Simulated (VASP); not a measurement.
OSZICAR of a VASP run on AlZn35O36:

### OSZICAR
```
...
RMM:   5    -0.324891834040E+03    0.79420E-02   -0.52338E-02   769   0.466E-01    0.316E-01
RMM:   6    -0.324892051409E+03   -0.21737E-03   -0.16550E-02   770   0.209E-01    0.200E-01
RMM:   7    -0.324891948024E+03    0.10338E-03   -0.29240E-03   775   0.121E-01    0.770E-02
RMM:   8    -0.324891979441E+03   -0.31417E-04   -0.94047E-04   779   0.456E-02    0.413E-02
RMM:   9    -0.324891987133E+03   -0.76922E-05   -0.22584E-04   709   0.227E-02    0.141E-02
RMM:  10    -0.324891988868E+03   -0.17341E-05   -0.37133E-05   530   0.996E-03
   2 F= -.32489199E+03 E0= -.32489199E+03  d E =-.107961E+01
       N       E                     dE             d eps       ncg     rms          rms(c)
DAV:   1    -0.324849012978E+03    0.42974E-01   -0.39515E+01   856   0.109E+01    0.133E+00
RMM:   2    -0.324965552408E+03   -0.11654E+00   -0.14091E+00   771   0.186E+00    0.601E-01
RMM:   3    -0.324962930469E+03    0.26219E-02   -0.11914E-01   768   0.682E-01    0.381E-01
RMM:   4    -0.324960766405E+03    0.21641E-02   -0.22939E-02   800   0.281E-01    0.227E-01
RMM:   5    -0.324960236731E+03    0.52967E-03   -0.41965E-03   771   0.133E-01    0.779E-02
RMM:   6    -0.324960286690E+03   -0.49958E-04   -0.12393E-03   763   0.593E-02    0.490E-02
RMM:   7    -0.324960288337E+03   -0.16468E-05   -0.23814E-04   749   0.325E-02    0.255E-02
RMM:   8    -0.324960295489E+03   -0.71526E-05   -0.81801E-05   609   0.128E-02
   3 F= -.32496030E+03 E0= -.32496030E+03  d E =-.114792E+01
       N       E                     dE             d eps       ncg     rms          rms(c)
DAV:   1    -0.324947196303E+03    0.13092E-01   -0.35418E+01   808   0.109E+01    0.117E+00
RMM:   2    -0.325031952848E+03   -0.84757E-01   -0.96117E-01   769   0.167E+00    0.735E-01
RMM:   3    -0.325034523155E+03   -0.25703E-02   -0.10149E-01   771   0.601E-01    0.419E-01
RMM:   4    -0.325033090915E+03    0.14322E-02   -0.13225E-02   805   0.228E-01    0.259E-01
RMM:   5    -0.325032527943E+03    0.56297E-03   -0.28747E-03   769   0.114E-01    0.107E-01
RMM:   6    -0.325032565821E+03   -0.37877E-04   -0.10154E-03   768   0.553E-02    0.574E-02
RMM:   7    -0.325032541919E+03    0.23902E-04   -0.18107E-04   746   0.298E-02    0.273E-02
RMM:   8    -0.325032549617E+03   -0.76984E-05   -0.84075E-05   615   0.131E-02
   4 F= -.32503255E+03 E0= -.32503255E+03  d E =-.722541E-01
       N       E                     dE             d eps       ncg     rms          rms(c)
DAV:   1    -0.325032526373E+03    0.15546E-04   -0.16231E-01   840   0.734E-01    0.752E-02
RMM:   2    -0.325032883459E+03   -0.35709E-03   -0.40915E-03   770   0.110E-01    0.512E-02
RMM:   3    -0.325032887627E+03   -0.41679E-05   -0.42967E-04   746   0.393E-02    0.280E-02
RMM:   4    -0.325032880516E+03    0.71114E-05   -0.52977E-05   570   0.143E-02
   5 F= -.32503288E+03 E0= -.32503288E+03  d E =-.725850E-01
       N       E                     dE             d eps       ncg     rms          rms(c)
DAV:   1    -0.325044992590E+03   -0.12105E-01   -0.87602E+00   800   0.539E+00    0.429E-01
RMM:   2    -0.325052419693E+03   -0.74271E-02   -0.10553E-01   768   0.667E-01    0.298E-01
RMM:   3    -0.325052151801E+03    0.26789E-03   -0.10810E-02   769   0.221E-01    0.172E-01
RMM:   4    -0.325051738944E+03    0.41286E-03   -0.23249E-03   777   0.953E-02    0.899E-02
RMM:   5    -0.325051647244E+03    0.91701E-04   -0.61320E-04   769   0.524E-02    0.293E-02
RMM:   6    -0.325051649939E+03   -0.26953E-05   -0.16833E-04   730   0.230E-02    0.158E-02
RMM:   7    -0.325051649013E+03    0.92600E-06   -0.32646E-05   524   0.118E-02
   6 F= -.32505165E+03 E0= -.32505165E+03  d E =-.187685E-01
       N       E                     dE             d eps       ncg     rms          rms(c)
DAV:   1    -0.325051829341E+03   -0.17940E-03   -0.16340E-01   872   0.734E-01    0.592E-02
RMM:   2    -0.325051969525E+03   -0.14018E-03   -0.19968E-03   768   0.925E-02    0.418E-02
RMM:   3    -0.325051963579E+03    0.59456E-05   -0.21213E-04   744   0.313E-02    0.239E-02
RMM:   4    -0.325051956450E+03    0.71288E-05   -0.46808E-05   570   0.142E-02
   7 F= -.32505196E+03 E0= -.32505196E+03  d E =-.190759E-01
       N       E                     dE             d eps       ncg     rms          rms(c)
DAV:   1    -0.325051759938E+03    0.20364E-03   -0.26870E+00   800   0.312E+00    0.300E-01
RMM:   2    -0.325057347356E+03   -0.55874E-02   -0.60414E-02   768   0.505E-01    0.205E-01
RMM:   3    -0.325057685908E+03   -0.33855E-03   -0.74029E-03   768   0.187E-01    0.105E-01
RMM:   4    -0.325057646355E+03    0.39553E-04   -0.79803E-04   776   0.671E-02    0.725E-02
RMM:   5    -0.325057611105E+03    0.35250E-04   -0.20750E-04   757   0.348E-02    0.347E-02
RMM:   6    -0.325057616876E+03   -0.57705E-05   -0.69360E-05   682   0.154E-02
   8 F= -.32505762E+03 E0= -.32505762E+03  d E =-.566043E-02
       N       E                     dE             d eps       ncg     rms          rms(c)
DAV:   1    -0.325051832343E+03    0.57788E-02   -0.30952E+00   784   0.335E+00    0.324E-01
RMM:   2    -0.325058360278E+03   -0.65279E-02   -0.70412E-02   768   0.544E-01    0.226E-01
RMM:   3    -0.325058754005E+03   -0.39373E-03   -0.86063E-03   768   0.201E-01    0.116E-01
RMM:   4    -0.325058706186E+03    0.47819E-04   -0.92050E-04   776   0.716E-02    0.817E-02
RMM:   5    -0.325058664143E+03    0.42043E-04   -0.24513E-04   762   0.374E-02    0.383E-02
RMM:   6    -0.325058671180E+03   -0.70369E-05   -0.79737E-05   695   0.167E-02
   9 F= -.32505867E+03 E0= -.32505867E+03  d E =-.671473E-02
       N       E                     dE             d eps       ncg     rms          rms(c)
DAV:   1    -0.325058469424E+03    0.19472E-03   -0.21626E-01   848   0.884E-01    0.809E-02
RMM:   2    -0.325058893596E+03   -0.42417E-03   -0.46012E-03   769   0.139E-01    0.548E-02
RMM:   3    -0.325058919750E+03   -0.26154E-04   -0.56505E-04   754   0.515E-02    0.269E-02
RMM:   4    -0.325058916699E+03    0.30507E-05   -0.57949E-05   660   0.177E-02
  10 F= -.32505892E+03 E0= -.32505892E+03  d E =-.696025E-02
       N       E                     dE             d eps       ncg     rms          rms(c)
DAV:   1    -0.325058316148E+03    0.60360E-03   -0.14918E+00   800   0.232E+00    0.190E-01
RMM:   2    -0.325060723375E+03   -0.24072E-02   -0.26836E-02   771   0.322E-01    0.110E-01
RMM:   3    -0.325060814269E+03   -0.90894E-04   -0.31220E-03   768   0.118E-01    0.626E-02
RMM:   4    -0.325060793503E+03    0.20766E-04   -0.34948E-04   763   0.412E-02    0.418E-02
RMM:   5    -0.325060780457E+03    0.13045E-04   -0.94496E-05   692   0.210E-02    0.142E-02
RMM:   6    -0.325060782563E+03   -0.21059E-05   -0.25235E-05   505   0.101E-02
  11 F= -.32506078E+03 E0= -.32506078E+03  d E =-.186586E-02
       N       E                     dE             d eps       ncg     rms          rms(c)
DAV:   1    -0.325060603584E+03    0.17687E-03   -0.12808E-01   840   0.682E-01    0.567E-02
RMM:   2    -0.325060816839E+03   -0.21325E-03   -0.23633E-03   771   0.953E-02    0.342E-02
RMM:   3    -0.325060824646E+03   -0.78070E-05   -0.27259E-04   749   0.350E-02    0.198E-02
RMM:   4    -0.325060822766E+03    0.18802E-05   -0.32872E-05   537   0.129E-02
  12 F= -.32506082E+03 E0= -.32506082E+03  d E =-.190607E-02
       N       E                     dE             d eps       ncg     rms          rms(c)
DAV:   1    -0.325060585092E+03    0.23955E-03   -0.84718E-01   808   0.176E+00    0.130E-01
RMM:   2    -0.325061732428E+03   -0.11473E-02   -0.12665E-02   768   0.229E-01    0.821E-02
RMM:   3    -0.325061782175E+03   -0.49748E-04   -0.14833E-03   769   0.828E-02    0.455E-02
RMM:   4    -0.325061772033E+03    0.10142E-04   -0.16186E-04   737   0.290E-02    0.303E-02
RMM:   5    -0.325061765957E+03    0.60763E-05   -0.49755E-05   619   0.158E-02
  13 F= -.32506177E+03 E0= -.32506177E+03  d E =-.943191E-03
       N       E                     dE             d eps       ncg     rms          rms(c)
DAV:   1    -0.325061143748E+03    0.62829E-03   -0.39638E-01   808   0.120E+00    0.916E-02
RMM:   2    -0.325061684900E+03   -0.54115E-03   -0.59578E-03   768   0.157E-01    0.586E-02
RMM:   3    -0.325061711535E+03   -0.26635E-04   -0.70536E-04   767   0.569E-02    0.310E-02
RMM:   4    -0.325061707941E+03    0.35941E-05   -0.75849E-05   679   0.193E-02
  14 F= -.32506171E+03 E0= -.32506171E+03  d E =-.885175E-03
       N       E                     dE             d eps       ncg     rms          rms(c)
DAV:   1    -0.325061642025E+03    0.69509E-04   -0.10951E-01   800   0.633E-01    0.438E-02
RMM:   2    -0.325061804982E+03   -0.16296E-03   -0.17743E-03   768   0.871E-02    0.265E-02
RMM:   3    -0.325061813289E+03   -0.83076E-05   -0.21274E-04   732   0.317E-02    0.164E-02
RMM:   4    -0.325061811902E+03    0.13871E-05   -0.24043E-05   472   0.120E-02
  15 F= -.32506181E+03 E0= -.32506181E+03  d E =-.989136E-03
       N       E                     dE             d eps       ncg     rms          rms(c)
DAV:   1    -0.325061528011E+03    0.28528E-03   -0.53690E-01   816   0.140E+00    0.104E-01
RMM:   2    -0.325062294897E+03   -0.76689E-03   -0.84845E-03   768   0.185E-01    0.599E-02
RMM:   3    -0.325062326504E+03   -0.31608E-04   -0.98968E-04   769   0.677E-02    0.344E-02
RMM:   4    -0.325062320667E+03    0.58373E-05   -0.10427E-04   718   0.231E-02    0.232E-02
RMM:   5    -0.325062316361E+03    0.43058E-05   -0.30365E-05   520   0.123E-02
  16 F= -.32506232E+03 E0= -.32506232E+03  d E =-.504459E-03
```

Question: Which electronic solver shows in the log?

Answer: Each ionic step shown in full opens with blocked Davidson (DAV) and then goes on with RMM-DIIS (RMM). The INCAR had ALGO = Fast.

Question: Can the final energy be trusted as converged?

Answer: Self-consistency was reached. It stopped with EDIFF = 1E-5, NELM = 100, NSW = 60 and EDIFFG = -0.03 after 16 ionic steps (PBE GGA, plane waves, VASP's PBE PAW potentials (set 64)).  The cell is charged, with a uniform compensating background. The supercell is sampled at Γ alone, which is coarse: total energies, pressure and levels can be off, energies of defects by several tenths of an eV.

The cell is a supercell with a defect, built from ZnO (wurtzite): Al_Zn, charge -1. The run is not spin-polarised, so no state with unpaired spins was tried.
